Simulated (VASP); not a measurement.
Input:

```
CELL_PARAMETERS angstrom
     -1.49397     1.49397     1.49397
      1.49397    -1.49397     1.49397
      1.49397     1.49397    -1.49397
ATOMIC_POSITIONS crystal
  V  0.00000 0.00000 0.00000
```

Level of theory: PBE GGA, VASP's PBE PAW potentials (set 64) (plane waves; VASP). Run with 480 eV cut-off, 16×16×16 Γ-centred mesh, first-order Methfessel-Paxton smearing of 0.10 eV, potentials V_sv.

Stress in GPa, positive for a compressed cell; the cube axes lie along x, y and z, and the ions stay on their sites.

```tsv
strain	σxx	σyy	σzz
none	1.63	1.63	1.63
εxx = +1.5 %, εyy = +1.5 %, εzz = +1.5 %	-6.03	-6.03	-6.03
εxx = -0.5 %, εyy = -0.5 %, εzz = -0.5 %	4.50	4.50	4.50
εxx = +0.5 %, εyy = +0.5 %	-0.32	-0.32	0.07
εyy = -0.5 %, εzz = -0.5 %	3.25	3.66	3.66
```

Task: Fit C11 and C12 to these rows, and predict the stress for εxx = -4.0 %, εyy = -4.0 %.

Result: Least squares on Δσ_i = −C11 ε_i − C12 (ε_j + ε_k) over all components shown gives C11 = 227 GPa and C12 = 147 GPa, and so σxx, σyy, σzz = 16.57, 16.57, 13.37 GPa. The run gave 21.76, 21.76, 15.62 GPa; the difference holds the non-linear terms and numerical noise.

Left out are shears, moved atoms, failed runs and, from the fit, strains over 2.5 %.

The compound is V in the bcc structure. The run is not spin-polarised, so no magnetic state was tried.
